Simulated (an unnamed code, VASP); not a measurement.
**Two plane-wave programs on Be3AgS4**

INCAR

```
SYSTEM = Be3AgS4
PREC     = Accurate       ! precision mode
ENCUT    = 600            ! plane-wave cutoff, eV
EDIFF    = 1E-6           ! SCF threshold, eV
ISMEAR   = 0              ! smearing method
SIGMA    = 0.1            ! smearing width, eV
LREAL    = .False.        ! projectors in reciprocal space
LASPH    = .True.         ! aspherical terms in the spheres
NELM     = 60             ! most SCF steps
ALGO     = Normal         ! electronic algorithm
ISIF     = 3              ! what is computed and relaxed
LWAVE    = .False.        ! write WAVECAR
LCHARG   = .False.        ! write CHGCAR
GGA      = PE             ! functional
IBRION   = 2              ! ionic algorithm
NSW      = 90             ! ionic steps
EDIFFG   = -0.04          ! ionic threshold
```

File KPOINTS:

```
regular mesh
0
Gamma
  4 4 4
  0 0 0
```

POSCAR

```
Be3AgS4
1.0
   -3.3730855300      3.3730855300      3.3730855300
    3.3730855300     -3.3730855300      3.3730855300
    3.3730855300      3.3730855300     -3.3730855300
Be Ag S
3 1 4
Direct
    0.5000000000      0.5000000000      0.0000000000
    0.0000000000      0.5000000000      0.5000000000
    0.5000000000      0.0000000000      0.5000000000
    0.0000000000      0.0000000000      0.0000000000
    0.3070741600      0.0000000000      0.0000000000
    0.0000000000      0.0000000000      0.3070741600
    0.6929258400      0.6929258400      0.6929258400
    0.0000000000      0.3070741600      0.0000000000
```

Input for the unnamed code:

```yaml
crystal:
  lattice:
    - [-3.37308553, 3.37308553, 3.37308553]
    - [3.37308553, -3.37308553, 3.37308553]
    - [3.37308553, 3.37308553, -3.37308553]
  atoms:
    - { symbol: Be, position: [0.5, 0.5, 0.0] }
    - { symbol: Be, position: [0.0, 0.5, 0.5] }
    - { symbol: Be, position: [0.5, 0.0, 0.5] }
    - { symbol: Ag, position: [0.0, 0.0, 0.0] }
    - { symbol: S, position: [0.30707416, 0.0, 0.0] }
    - { symbol: S, position: [0.0, 0.0, 0.30707416] }
    - { symbol: S, position: [0.69292584, 0.69292584, 0.69292584] }
    - { symbol: S, position: [0.0, 0.30707416, 0.0] }
basis:
  ecutwfc: 420
kpoints:
  mp_grid: { grid: [4, 4, 4] }
hamiltonian:
  xc: pbe
scf:
  occupations: { method: gaussian, width: 0.1 }
  lower_state_search: "off"
output:
  forces: true
  stress: true
  eigenvalues: true
relax:
  adjacent_minimum: "off"
  f_tol: 0.04
  max_steps: 70
  cell: { stress_tol: 0.4 }
```

Change from the starting cell: species swapped into the Cs3VSe4 type (I-43m, No. 217).

Alike in both runs: task relaxation of cell and atoms; functional PBE; k mesh 4 × 4 × 4; occupations gaussian, width 0.1 eV; no spin polarisation.

|  | VASP | unnamed code |
| --- | --- | --- |
| version | VASP 6.6.1 | unnamed code |
| potentials or method | VASP PAW PBE potentials, release 64 (Be, Ag, S) | scalar-relativistic, plane waves, PAW |
| plane-wave cutoff (eV) | 600 | 420 |
| valence electrons in the cell | 41 | 49 |

|  | VASP | unnamed code | unnamed code less VASP |
| --- | --- | --- | --- |
| gap on the k mesh at the Fermi level, each at its own relaxed structure (eV) | none | none | - |
| relaxed volume (Å³/atom) | 14.70 | 14.71 | +0.013 |
| relaxed cell length with the largest relative difference (Å) | 5.345 | 5.347 | +0.0016 |
| energy change over the relaxation (meV/atom) | -2427 | -2452 | -25.0 |

A gap of «none» marks a metal or a gap that the smearing closes. The two sets of potentials don't hold the same shells in valence.

Caveats: the volume moved by over 15 % (VASP).

Run times:

- unnamed code: 18 s of wall time on 1 thread of an Intel Xeon 6975P-C (Granite Rapids), started by `dft run input.yaml --threads 1 --pin off --max-ram 2048MiB --backend cpu --events-out ev --progress --plain --runs-dir out`.

Each run was timed once on a host shared with other jobs, which can slow it. The unnamed code's time covers its whole relaxation, of 9 steps. The unnamed code was a development build.
